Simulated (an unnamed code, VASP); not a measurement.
# GeF2: VASP beside the unnamed code, part 3 of 3

One calculation is typed for both programs; each brings its own data sets. How far apart do they land? The cell is taken from a series of runs on this material, whose earlier steps may have relaxed, scaled, displaced or heated it; both programs get it as it stands.

VASP 6.6.1 and the unnamed code.

So far: VASP: zone-centre phonons, PBE, pair 1; the unnamed code: zone-centre phonons, PBE, pair 1; Side by side; the unnamed code: zone-centre phonons, PBE, pair 2; VASP: zone-centre phonons, PBE, pair 2; Comparison.

### 8. VASP: zone-centre phonons, PBE, pair 3

Level of this step: PBE; plane waves and PAW (Ge_d, F) (VASP).

Second derivatives magnify differences that forces hide, and they need a tight electronic threshold.

INCAR reads:

```
SYSTEM = GeF2
PREC = Accurate
ENCUT = 600
EDIFF = 1E-08
NELM = 120
ISMEAR = 0
SIGMA = 0.01
LREAL = .FALSE.
ALGO = Normal
GGA = PE
NBANDS = 20
LORBIT = 11
LWAVE = .FALSE.
LCHARG = .FALSE.
ISIF = 2
IBRION = 8
LASPH = .TRUE.
GGA_COMPAT = .FALSE.
EFERMI = MIDGAP
NELMDL = -8
KPAR = 2
```

POSCAR reads:

```
GeF2
1.0
    3.7009767402      0.0000000000      0.0000000000
   -1.8504883701      3.1117862873      0.0000000000
    0.0000000000      0.0000000000     27.6000000000
Ge F
1 2
Direct
    0.0000000000      0.0000000000      0.3623188406
    0.3336520768      0.6673041536      0.3963545357
    0.6663479232      0.3326958464      0.3282831455
```

KPOINTS reads:

```
Automatic mesh
0
Gamma
9 9 1
0 0 0
```

Potentials, in the order of the species: Ge_d and F (PBE family, release 64).

Launch:

```
> mpirun -np 2 vasp_std
```

Numbers of over 12 decimals in the logs are rounded to 6 here.

The program printed:

```text
[... set-up lines as in an earlier step ...]
 entering main loop
       N       E                     dE             d eps       ncg     rms          rms(c)
DAV:   1     0.283478742965E+03    0.28348E+03   -0.12916E+04  1092   0.142E+03
DAV:   2     0.358854729144E+02   -0.24759E+03   -0.23713E+03  1368   0.305E+02
DAV:   3    -0.139974721875E+02   -0.49883E+02   -0.48869E+02  1332   0.156E+02
DAV:   4    -0.155338060312E+02   -0.15363E+01   -0.15311E+01  1312   0.347E+01
[...]
DAV:  25    -0.137183051451E+02   -0.10072E-06   -0.80180E-10  1032   0.381E-04    0.932E-06
DAV:  26    -0.137183051680E+02   -0.22907E-07   -0.33077E-11   948   0.107E-04    0.636E-06
DAV:  27    -0.137183051754E+02   -0.73419E-08    0.15994E-10   844   0.500E-05
   1 F= -.13718305E+02 E0= -.13718305E+02  d E =0.000000E+00
 Linear response reoptimize wavefunctions to high precision
DAV:   1    -0.137183051813E+02   -0.59686E-08    0.15645E-10   900   0.393E-05
DAV:   2    -0.137183051813E+02    0.00000E+00    0.16769E-10   788   0.167E-05
 Linear response DOF=           6
 Linear response progress:
[...]
RMM:  13    -0.532556682604E+00    0.12906E-06   -0.29554E-09  2021   0.101E-04    0.607E-06
RMM:  14    -0.532556758292E+00   -0.75688E-07   -0.81915E-09  2044   0.531E-05    0.189E-06
RMM:  15    -0.532556757223E+00    0.10695E-08    0.52107E-09  2039   0.292E-05    0.185E-06
 first order change of Fermi-energy  -0.10529E+00
 force on displaced ion       2 direction 2 :  -0.000  -1.032  -0.154
 Linear response progress:
  Degree of freedom:   6/  6
       N       E                     dE             d eps       ncg     rms          rms(c)
RMM:   1    -0.565677909155E+00   -0.56568E+00    0.58342E-01  2095   0.428E+00
RMM:   2    -0.559703105439E+00    0.59748E-02   -0.10897E-02  1879   0.723E-01    0.793E-02
RMM:   3    -0.560681190675E+00   -0.97809E-03   -0.51340E-04  1832   0.144E-01    0.484E-02
RMM:   4    -0.561376690576E+00   -0.69550E-03   -0.17279E-04  1923   0.844E-02    0.191E-02
[...]
RMM:  18    -0.561603000704E+00    0.69584E-07   -0.17241E-08  1961   0.585E-05    0.389E-06
RMM:  19    -0.561602979537E+00    0.21167E-07    0.16533E-10  2089   0.381E-05    0.259E-06
RMM:  20    -0.561602984093E+00   -0.45559E-08    0.14068E-10  1969   0.229E-05    0.123E-06
 first order change of Fermi-energy  -0.19654E+01
 force on displaced ion       2 direction 3 :   0.000  -0.146  -3.818
 Linear response finished
```

OUTCAR, selected parts (step 8):

```text
  Total       -0.7996612     -0.3462145     -0.0917141      0.0000000      0.0035574      0.0000000
  in kB       -4.0307088     -1.7451014     -0.4622870      0.0000000      0.0179313      0.0000000
  external PRESSURE =      -2.0793657 kB  Pullay stress =       0.0000000 kB

 POSITION                                       TOTAL-FORCE (eV/Angst)
 -----------------------------------------------------------------------------------
      0.00000      0.00000     10.00000        -0.000000      0.000000      0.000000
      0.00000      2.07651     10.93939        -0.000000      0.002137      0.006036
      1.85049      1.03528      9.06061         0.000000     -0.002137     -0.006036
 -----------------------------------------------------------------------------------
    total drift:                                0.000000     -0.000011      0.000288

[... 1 part as in an earlier step ...]

[... 1 further part left out ...]
```

### 9. The unnamed code: zone-centre phonons, PBE, pair 3

The same cell, functional and mesh now go to the unnamed code, which takes its cutoff from its data sets.

The cell is taken from a series of runs on this material, whose earlier steps may have relaxed, scaled, displaced or heated it; both programs get it as it stands.

input.yaml reads:

```yaml
crystal:
  lattice:
    - [3.7009767402, 0.0, 0.0]
    - [-1.8504883701, 3.1117862873, 0.0]
    - [0.0, 0.0, 27.6]
  atoms:
    - { symbol: Ge, position: [0.0, 0.0, 0.3623188406] }
    - { symbol: F, position: [0.3336520768, 0.6673041536, 0.3963545357] }
    - { symbol: F, position: [0.6663479232, 0.3326958464, 0.3282831455] }
  periodic: [true, true, false]
kpoints:
  mp_grid: { grid: [9, 9, 1] }
hamiltonian:
  xc: pbe
  pseudopotentials: { kind: paw, paw: { folder: soft_1 } }
scf:
  occupations: { method: fixed }
output:
  eigenvalues: true
phonons:
  method: dfpt
```

Launch:

```
> dft run input.yaml --threads 4 --pin off --max-ram 16384MiB --backend cpu --events-out ev --progress --plain --runs-dir out
```

The program printed:

```text
[...]
Crystal: 3 atoms, lattice volume = 317.860 Å³
Basis set: ecut = 420 eV, 6161 PW (Γ), exchange–correlation on 50×50×384 points (8 copies of the dense FFT grid, shifted against one another)
Bands: 18, of which v1, the nominal top of the filled ones, is band 14 counted from 1 (13 counted from 0)
Symmetry: 4 space group operations
[...]
k-point 24: bands = [... 10 lower, -10.1409, -9.5866, -9.2941, -7.2044, -2.5322, -1.7608, -0.1763, 1.6815]
  ° read free of the cell's end (the report's vacuum.weakly_bound_levels)
[...]
ASR residual: 1.187e-4 → 0.000e0 eV/Å²; symmetrization residual: 3.299e-6 eV/Å²
[...]
ASR residual per site (eV/Å²): 3.79e-5 1.09e-4 1.19e-4
  Γ frequencies (cm⁻¹): -177.13 -174.44 0.00 0.00 0.00 207.11 219.33 248.13 270.04
[...]
[key lines of the parts left out:]
SCF converged after 10 iterations
Free energy (F): -5911.714133 eV
Fermi energy:    -6.871707 eV
```

Elapsed: 41 s, on 4 threads of Arm Neoverse V1, shared host; peak memory 0.96 GiB.

### 10. Side by side

The two programs side by side:

```csv
quantity,unnamed code,VASP,difference
"optical mode 1 (imaginary, printed as negative) (cm⁻¹)",-177.1,-172.0,-5.2
"optical mode 2 (imaginary, printed as negative) (cm⁻¹)",-174.4,-169.2,-5.2
optical mode 3 (cm⁻¹),207.1,210.3,-1.53 %
optical mode 4 (cm⁻¹),219.3,219.4,-0.05 %
optical mode 5 (cm⁻¹),248.1,250.6,-1.00 %
optical mode 6 (cm⁻¹),270.0,266.6,+1.28 %
```

Modes are paired by rising frequency, not by their patterns, so a pair may set unlike modes beside each other; they are those without the splitting of longitudinal modes. Where the cell holds vacuum, a pressure given here is an average over it and none of the material.

### 11. Outcome

| Item | Value |
| --- | --- |
| r.m.s. difference of the optical zone-centre modes, each program's sorted by frequency (zone-centre phonons, PBE, pair 1) | 3.2 cm⁻¹ |
| difference in optical mode 6 (zone-centre phonons, PBE, pair 1) | +1.6 % |
| r.m.s. difference of the optical zone-centre modes, each program's sorted by frequency (zone-centre phonons, PBE, pair 2) | 3.3 cm⁻¹ |
| difference in optical mode 6 (zone-centre phonons, PBE, pair 2) | +1.5 % |
| r.m.s. difference of the optical zone-centre modes, each program's sorted by frequency (zone-centre phonons, PBE, pair 3) | 3.7 cm⁻¹ |
| difference in optical mode 3 (zone-centre phonons, PBE, pair 3) | -1.5 % |

In words: The r.m.s. difference of the optical zone-centre modes, each program's sorted by frequency is 3.2 cm⁻¹ (zone-centre phonons, PBE, pair 1). Among the rows given in per cent, the largest difference of the zone-centre phonons, PBE, pair 1 pair is in optical mode 6, +1.6 %. Among the rows given in per cent, the largest difference of the zone-centre phonons, PBE, pair 2 pair is in optical mode 6, +1.5 %. Among the rows given in per cent, the largest difference of the zone-centre phonons, PBE, pair 3 pair is in optical mode 3, -1.5 %. 1 further pair of this series is not shown here. Such differences can come from data sets, numerical settings and the points named under the comparisons, not from the functional's error against experiment.

[Lines on the potential files, build, host, timing and source positions are cut from VASP's logs without a mark.]

[Logs are printed without paths, hosts, clocks, repeated set-up lines and the standing remarks that a program may print on its own settings, such as how far it seeks lower states.]

[Hosts, paths, dates, database ids (printed as entryN), source tags and the programs' standing remarks are cut or masked in the printed files.]

[VASP runs that did not converge can be left out without a line of their own.]
